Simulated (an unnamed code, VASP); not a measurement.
# AgB: VASP beside the unnamed code

Wanted: the spread between two codes on one cell, functional and k mesh. The cell is generated by rule, not measured, and may not be a known phase. The cell is taken from a series of runs on this material, whose earlier steps may have relaxed, scaled, displaced or heated it; both programs get it as it stands.

Main program and level: unnamed code; plane waves, with VASP 6.6.1 beside it; PBEsol.

The structure was built from a prototype and need not be the compound's stable phase.

## Step 1: Set-up

Symmetry: I4_122, No. 98, tetragonal system. The conventional cell has a = 3.612 Å, b = 3.612 Å, c = 16.515 Å, α = 90.00°, β = 90.00°, γ = 90.00°. B has 2 B at 1.81 Å and 2 Ag at 2.27 Å nearest. Nearest to Ag lie 2 B at 2.27 Å. Farther neighbours are not listed.

## Step 2: unnamed code: relaxation of cell and atoms, PBEsol

The unnamed code runs on its default PAW (the set named soft_2) files.

The relaxed volume is the usual yardstick between codes: in a stiff, nearly cubic crystal its relative difference is about their pressure difference at one cell divided by the bulk modulus.

input.yaml

```yaml
crystal:
  lattice:
    - [-1.8060480514, 1.8060480514, 8.2577420675]
    - [1.8060480514, -1.8060480514, 8.2577420675]
    - [1.8060480514, 1.8060480514, -8.2577420675]
  atoms:
    - { symbol: B, position: [0.875, 0.6173146164, 0.2423146164] }
    - { symbol: B, position: [0.375, 0.6326853836, 0.7576853836] }
    - { symbol: B, position: [0.3673146164, 0.625, 0.2423146164] }
    - { symbol: B, position: [0.3826853836, 0.125, 0.7576853836] }
    - { symbol: Ag, position: [0.7506059041, 0.7506059041, 0.5012118082] }
    - { symbol: Ag, position: [0.2493940959, 0.2493940959, 0.4987881918] }
    - { symbol: Ag, position: [0.9993940959, 0.0006059041, 0.5] }
    - { symbol: Ag, position: [0.5006059041, 0.4993940959, 0.5] }
kpoints:
  mp_grid: { grid: [12, 12, 12] }
hamiltonian:
  xc: pbesol
scf:
  occupations: { method: methfessel_paxton, width: 0.15 }
output:
  forces: true
  stress: true
  eigenvalues: true
relax:
  adjacent_minimum: "off"
  f_tol: 0.001
  max_steps: 60
  cell: { stress_tol: 0.01 }
```

Command:

```
> dft run input.yaml --threads 4 --pin off --max-ram 7168MiB --backend cpu --events-out ev --progress --plain --runs-dir out
```

Numbers of over 12 decimals in the logs are rounded to 6 here.

The log of the run:

```text
basis.fft_grid_basis auto: the FFT boxes are laid along the combinations [[1, 0, 1], [0, 1, 1], [0, 0, 1]] of the cell's own vectors, 3.612, 3.612 and 8.644 Å long. The dense box has 25×25×60 points. Along the cell's own vectors, as sized, it would have 60×60×60, 5.76 times as many. Of the 8 symmetry operations that the crystal satisfies within crystal.symmetry.tolerance (time reversal apart; of a slab, those that ke [...]
Engine: dft, x86_64-unknown-linux-gnu
Pseudopotentials: kind: paw
Pseudopotential: B, paw, valence charge 3, recommended cutoff 420 eV (normal), B.paw
Pseudopotential: Ag, paw, valence charge 19, recommended cutoff 420 eV (normal), Ag.paw
Functional definition: PBEsol
  exchange = pbesol_x
  correlation = pbesol_c
Crystal: 8 atoms, lattice volume = 107.741 Å³
Basis set: ecut = 420 eV, 2103 PW (Γ), FFT grids on a1+a3, a2+a3, a3, exchange–correlation on 50×50×120 points (8 copies of the dense FFT grid, shifted against one another)
Bands: 53, of which v1, the nominal top of the filled ones, is band 44 counted from 1 (43 counted from 0)
Symmetry: 8 space group operations
Space group: I4122 (ITA 98), of the structure as read, at distance tolerance 4.8e-5 Å
k-points: 163 of 1728 (time reversal used)
Non-local potential: B, projectors of the file, l = 0: 2, l = 1: 2, l = 2: 1
Non-local potential: Ag, projectors of the file, l = 0: 3, l = 1: 2, l = 2: 2, l = 3: 1
PAW form: soft (Blöchl's): semilocal exchange-correlation on the pseudo side does not see the compensation charge
PAW frozen core: B, regenerated for the run's functional, and the local potential with it (the file was generated under x = pbe(κ = 0.804, μ = 0.219515), c = pbe(β = 0.066725))
PAW frozen core: Ag, regenerated for the run's functional, and the local potential with it (the file was generated under x = pbe(κ = 0.804, μ = 0.219515), c = pbe(β = 0.066725))
PAW one-centre angular grid: B, 110 points (default); XC on 64 Gauss nodes
PAW one-centre angular grid: Ag, 590 points (default); XC on 64 Gauss nodes
Initial density: superposition of atomic densities (neutral atoms: chi_scale 0, normalization atom), corrected by the library's trained network
Initial wavefunctions: pseudopotential atomic-orbital guess
Functional: x = pbesol(κ = 0.804, μ = 0.123457), c = pbesol(β = 0.046)
SCF iter   1: F=—  HF=-30692.220187 eV  |F-HF|=—  |Δ(HF+E_count)|=         —  Δρ=7.41e-3  dr2=5.92e-2  ethr=1.77e-3  ⟨swp⟩=5.8  Hψ=28203  notcnv=0
preconditioner: auto → Kerker (q_TF=auto, 2.638 Å⁻¹)  [metal: Δε(μ)=0.007 eV  Ē_g=8.663 eV  σ=0.150 eV  W_gap=0.04  n_scr=42 (ndim 8)  ℏωp=26.8 eV  f_vac=0.000  D(μ)=1.84/eV (n_scr^D=4)]
SCF iter   2: F=—  HF=-30692.206234 eV  |F-HF|=—  |Δ(HF+E_count)|=   1.40e-2  S|Δr|=    0.00e0  Δρ=3.20e-3  dr2=1.60e-2  ethr=6.73e-5  ⟨swp⟩=2.3  Hψ=14367  notcnv=0
SCF iter   3: F=—  HF=-30692.201805 eV  |F-HF|=—  |Δ(HF+E_count)|=   4.43e-3  S|Δr|=    0.00e0  Δρ=1.06e-3  dr2=2.13e-3  ethr=1.82e-5  ⟨swp⟩=2.1  Hψ=12403  notcnv=0
SCF iter   4: F=—  HF=-30692.201168 eV  |F-HF|=—  |Δ(HF+E_count)|=   6.37e-4  S|Δr|=    0.00e0  Δρ=2.06e-4  dr2=4.24e-5  ethr=2.43e-6  ⟨swp⟩=2.0  Hψ=12722  notcnv=0
SCF iter   5: F=—  HF=-30692.201187 eV  |F-HF|=—  |Δ(HF+E_count)|=   1.88e-5  S|Δr|=    0.00e0  Δρ=4.28e-5  dr2=2.34e-6  ethr=4.82e-8  ⟨swp⟩=2.4  Hψ=12815  notcnv=0
SCF iter   6: F=—  HF=-30692.201187 eV  |F-HF|=—  |Δ(HF+E_count)|=   7.01e-8  S|Δr|=    0.00e0  Δρ=1.06e-5  dr2=1.26e-7  ethr=2.66e-9  ⟨swp⟩=2.1  Hψ=12059  notcnv=0
SCF iter   7: F=-30692.201187 eV  HF=-30692.201187 eV  |F-HF|=7.72e-9  |Δ(HF+E_count)|=   7.72e-9  S|Δr|=    0.00e0  Δρ=2.84e-6  dr2=1.73e-8  ethr=1.14e-10  ⟨swp⟩=8.2  Hψ=32192  notcnv=0
SCF 1 converged in 7 iterations: F = -30692.201187 eV  dr2 = 1.73e-8
  greatest PAW one-centre occupation: 1.001 electrons in one spin orbital (limit 2), on the Ag atom at site 5 (counted from 0), in its partial waves of l = 0
relax step   1: F+E_penalty+E_count = -30692.20118709 eV  Δ(F+E_penalty+E_count) = +0.000e0 eV  max|allowed force component| = 3.972e-3 eV/Å  Δτ_max = 0.0000 Å  P = +0.006 GPa  Ω = 107.741 Å³  (7 SCF iters, dr2 threshold 1.00e-7 eV, accepted)
[...]
relax step   2: F+E_penalty+E_count = -30692.20120805 eV  Δ(F+E_penalty+E_count) = -2.097e-5 eV  max|allowed force component| = 1.795e-3 eV/Å  Δτ_max = 0.0005 Å  P = -0.001 GPa  Ω = 107.731 Å³  energy of the carried Pulay correction = +6.247e-6 eV  (5 SCF iters, dr2 threshold 5.36e-9 eV, accepted)
[...]
relax step   3: F+E_penalty+E_count = -30692.20121776 eV  Δ(F+E_penalty+E_count) = -9.710e-6 eV  max|allowed force component| = 5.020e-4 eV/Å  Δτ_max = 0.0004 Å  P = +0.002 GPa  Ω = 107.721 Å³  energy of the carried Pulay correction = +1.361e-5 eV  (5 SCF iters, dr2 threshold 7.51e-10 eV, accepted)
[...]
relax step   4: F+E_penalty+E_count = -30692.20120436 eV  Δ(F+E_penalty+E_count) = +1.341e-5 eV  max|allowed force component| = 5.038e-4 eV/Å  Δτ_max = 0.0000 Å  P = +0.002 GPa  Ω = 107.721 Å³  stress off target by 3.60e-3 GPa  SCF on the basis re-selected at this cell (its energy is not comparable with the rows above)  (5 SCF iters)
basis re-selected at this cell: Δ(F+E_penalty+E_count) = +1.341e-5 eV, ΔP = -0.000 GPa vs the last step (what re-selecting the basis moved, of the pressure what is left beyond the Pulay correction that the steps carried, after the strain that the cell walked since its last selection, with what the two solves' SCF thresholds leave and, on support functions, any second-order correction that the steps lacked; it is no m [...]
SCF converged after 5 iterations
Stability not checked: this state was not tested for a lower state beside it, because cold or Methfessel-Paxton smearing, or corrected tetrahedra, fill the levels in a way that the test cannot read (fill_not_monotonic; see scf.lower_state_search)
Free energy (F): -30692.201204 eV
Harris-Foulkes:  -30692.201204 eV  (|F-HF|=7.28e-12)
Internal energy: -30692.201446 eV  (E = F + TS)
E sigma→0 (E₀):  -30692.201265 eV
Entropy (-TS):   0.000242 eV (0.030 meV/atom)
Fermi energy:    13.581679 eV
--- Per-component energies (eV) ---
  E_band       = -1197.150828
  E_kinetic    = 2286.584791
  E_local      = -12059.880169  (includes V_loc(G=0)·N_el)
  E_nonlocal   = 374.853172
  E_hartree    = 5468.377109
  E_xc         = -857.446127
  E_vxc        = -1083.374666  (∫ρ·V_xc dr)
  E_paw        = -15637.779172  (= ΣΔE_a)
  E_vpaw       = -1652.089478  (= ΣTr[D̂ρ^β])
  E_aug_tail   = 0.001147  (compensation charges beyond the density's cutoff)
  E_ewald      = -10268.261997
  E_core_change = 1.349800  (= ΣΔE_core)
  E_smearing   = 0.000242  (= −TS)
  E_closure    = 0.000000  (closes the sum)
  Σ components = -30692.201204   (vs F -30692.201204, Δ=0.00e0)
--- Forces (eV/Å), atoms counted from 1 ---
  atom   1  B      0.00017998     0.00000000     0.00000000
  atom   2  B     -0.00017998    -0.00000000     0.00000000
  atom   3  B     -0.00000000     0.00017998     0.00000000
  atom   4  B     -0.00000000    -0.00017998     0.00000000
  atom   5  Ag     0.00050379     0.00050379     0.00000000
  atom   6  Ag    -0.00050379    -0.00050379     0.00000000
  atom   7  Ag     0.00050379    -0.00050379     0.00000000
  atom   8  Ag    -0.00050379     0.00050379     0.00000000
  max |Σ_I F_I| component: 5.16e-17 eV/Å
--- Stress (GPa, compression-positive) ---
        0.003596       0.000000       0.000000
        0.000000       0.003596      -0.000000
        0.000000      -0.000000      -0.002005
  P = ⅓ Tr σ = 0.0017 GPa (0.017 kbar)
--- Band table (eV; the first three rows and the last of 163) ---
  k-point 0: bands = [... 40 lower, 11.2494, 11.2494, 13.2980, 13.2980, 13.8765, 15.7610, 15.7610, 17.2211, ... 5 higher]
  k-point 1: bands = [... 40 lower, 10.9773, 11.2938, 12.8699, 13.0882, 14.2588, 15.9994, 16.0450, 17.1093, ... 5 higher]
  k-point 2: bands = [... 40 lower, 10.4964, 11.7920, 12.3287, 12.7157, 14.7556, 16.5235, 16.5561, 16.6483, ... 5 higher]
  k-point 162: bands = [... 40 lower, 11.2490, 11.2497, 12.8002, 13.4874, 15.6058, 15.9950, 15.9950, 16.2725, ... 5 higher]
--- Relaxed structure (3 steps of the walk, 3 accepted, 1 SCFs on fresh bases) ---
  F+E_penalty+E_count = -30692.20120436 eV   max|allowed force component| = 5.038e-4 eV/Å   (the final SCF, on the basis selected at the relaxed cell)
  cell:  # Å, volume = 107.7206 Å³
    - [-1.806253, 1.806253, 8.254326]
    - [1.806253, -1.806253, 8.254326]
    - [1.806253, 1.806253, -8.254326]
  atoms:
    - { symbol: B, position: [0.875000, 0.617058, 0.242058] }
    - { symbol: B, position: [0.375, 0.632942, 0.757942] }
    - { symbol: B, position: [0.367058, 0.625000, 0.242058] }
    - { symbol: B, position: [0.382942, 0.125, 0.757942] }
    - { symbol: Ag, position: [0.750634, 0.750634, 0.501268] }
    - { symbol: Ag, position: [0.249366, 0.249366, 0.498732] }
    - { symbol: Ag, position: [0.999366, 0.000634156, 0.500000] }
    - { symbol: Ag, position: [0.500634, 0.499366, 0.5] }
```

Elapsed: 31 s, on 4 threads of Intel Xeon 6975P-C (Granite Rapids), shared host; peak memory 0.96 GiB.

Reading the cycles: dr2 is the Hartree energy of the density residual (eV), the measure of convergence; HF is the Harris–Foulkes estimate of the energy, which meets the free energy F at convergence.

## Step 3: VASP: relaxation of cell and atoms, PBEsol

The same cell, functional, mesh and smearing now go to VASP, with its own data sets.

Lines of VASP's logs that name or quote its potential files are left out.

INCAR

```
SYSTEM = AgB
PREC = Accurate
ENCUT = 500
EDIFF = 1E-07
NELM = 120
ISMEAR = 1
SIGMA = 0.15
LREAL = .FALSE.
ALGO = Normal
GGA = PS
NBANDS = 36
LASPH = .TRUE.
LORBIT = 11
LWAVE = .FALSE.
LCHARG = .FALSE.
ISIF = 3
IBRION = 2
NSW = 80
EDIFFG = -0.005
GGA_COMPAT = .FALSE.
NELMIN = 4
KPAR = 2
```

POSCAR

```
AgB
1.0
   -1.8060480000      1.8060480000      8.2577420000
    1.8060480000     -1.8060480000      8.2577420000
    1.8060480000      1.8060480000     -8.2577420000
B Ag
4 4
Direct
    0.8750000302      0.6173147417      0.2423147116
    0.3750000303      0.6326853188      0.7576852886
    0.3673147417      0.6250000303      0.2423147116
    0.3826853188      0.1250000303      0.7576852886
    0.7506060496      0.7506060496      0.5012120388
    0.2493940109      0.2493940109      0.4987879614
    0.9993940109      0.0006060496      0.5000000001
    0.5006060496      0.4993940109      0.5000000001
```

KPOINTS

```
Automatic mesh
0
Gamma
12 12 12
0 0 0
```

Potentials, in the order of the species: B and Ag (PBE family, release 64).

Command:

```
> mpirun -np 2 vasp_std
```

The log of the run:

```text
[banner, memory and clock lines left out]
running    2 mpi-ranks, on    1 nodes
 distrk:  each k-point on    1 cores,    2 groups
 distr:  one band on    1 cores,    1 groups

 POSCAR found type information on POSCAR B Ag
 POSCAR found :  2 types and       8 ions
|                                                                             |
|               ----> ADVICE to this user running VASP <----                  |
|                                                                             |
|     You enforced a specific xc type in the INCAR file but a different       |
|     [... a line on the potential file left out ...]
|     I HOPE YOU KNOW WHAT YOU ARE DOING!                                     |
|                                                                             |

 LDA part: xc-table for (Slater+PW92), standard interpolation
 POSCAR, INCAR and KPOINTS ok, starting setup
 FFT: planning ... GRIDC
 FFT: planning ... GRID_SOFT
 FFT: planning ... GRID
 WAVECAR not read
 entering main loop
       N       E                     dE             d eps       ncg     rms          rms(c)
DAV:   1     0.317469549582E+03    0.31747E+03   -0.27242E+04 11736   0.145E+03
DAV:   2    -0.259578876496E+02   -0.34343E+03   -0.33093E+03 12436   0.321E+02
DAV:   3    -0.394422569625E+02   -0.13484E+02   -0.13244E+02 13968   0.629E+01
DAV:   4    -0.396187320520E+02   -0.17648E+00   -0.17575E+00 13196   0.698E+00
DAV:   5    -0.396209749463E+02   -0.22429E-02   -0.22421E-02 13500   0.788E-01    0.187E+01
DAV:   6    -0.341703143831E+02    0.54507E+01   -0.30760E+01 13904   0.427E+01    0.145E+01
DAV:   7    -0.340562998023E+02    0.11401E+00   -0.39447E+00 12552   0.128E+01    0.754E+00
DAV:   8    -0.339840026723E+02    0.72297E-01   -0.34507E-01 13564   0.406E+00    0.126E+00
DAV:   9    -0.339651675101E+02    0.18835E-01   -0.76569E-02 13724   0.240E+00    0.216E-01
DAV:  10    -0.339655052690E+02   -0.33776E-03   -0.54026E-03 12912   0.361E-01    0.116E-01
DAV:  11    -0.339655373041E+02   -0.32035E-04   -0.66787E-04 13164   0.185E-01    0.506E-02
DAV:  12    -0.339654636817E+02    0.73622E-04   -0.21068E-04 13556   0.122E-01    0.933E-03
DAV:  13    -0.339654634975E+02    0.18420E-06   -0.24093E-05 13024   0.232E-02    0.380E-03
DAV:  14    -0.339654633046E+02    0.19285E-06   -0.94825E-07 13976   0.504E-03    0.167E-03
DAV:  15    -0.339654631866E+02    0.11807E-06   -0.19577E-07  7568   0.357E-03    0.718E-04
DAV:  16    -0.339654631939E+02   -0.73778E-08   -0.23167E-08  6972   0.131E-03
   1 F= -.33965463E+02 E0= -.33965530E+02  d E =-.339655E+02
[...]
2 F= -.33965529E+02 E0= -.33965596E+02  d E =-.655293E-04
[...]
3 F= -.33965565E+02 E0= -.33965632E+02  d E =-.102068E-03
[...]
4 F= -.33965578E+02 E0= -.33965646E+02  d E =-.124935E-04
[...]
5 F= -.33965584E+02 E0= -.33965653E+02  d E =-.186840E-04
 curvature:  -1.02 expect dE=-0.159E-04 dE for cont linesearch -0.302E-11
 trial: gam= 0.62218 g(F)=  0.894E-05 g(S)=  0.670E-05 ort =-0.907E-08 (trialstep = 0.112E+01)
 search vector abs. value=  0.264E-04
 bond charge predicted
       N       E                     dE             d eps       ncg     rms          rms(c)
DAV:   1    -0.339656271580E+02   -0.43197E-04   -0.26667E-03 11876   0.291E-01    0.355E-02
DAV:   2    -0.339655955523E+02    0.31606E-04   -0.14280E-04 13640   0.104E-01    0.162E-02
DAV:   3    -0.339655946920E+02    0.86040E-06   -0.63939E-06 12804   0.143E-02    0.101E-02
DAV:   4    -0.339655945695E+02    0.12244E-06   -0.27528E-06 13064   0.109E-02    0.193E-03
DAV:   5    -0.339655944515E+02    0.11799E-06   -0.47801E-07 12376   0.577E-03    0.110E-03
DAV:   6    -0.339655944925E+02   -0.41023E-07   -0.86498E-08  6544   0.147E-03
   6 F= -.33965594E+02 E0= -.33965665E+02  d E =-.105463E-04
 trial-energy change:   -0.000011  1 .order   -0.000011   -0.000018   -0.000004
 step:   1.4270(harm=  1.4270)  dis= 0.00068  next Energy=   -33.965595 (dE=-0.112E-04)
 reached required accuracy - stopping structural energy minimisation
```

[end of part 1 of 2]

[Lines on the potential files, build, host, timing and source positions are cut from VASP's logs without a mark.]

[Logs are printed without paths, hosts, clocks, repeated set-up lines and the standing remarks that a program may print on its own settings, such as how far it seeks lower states.]

[Hosts, paths, dates, database ids (printed as entryN), source tags and the programs' standing remarks are cut or masked in the printed files.]

[VASP runs that did not converge can be left out without a line of their own.]
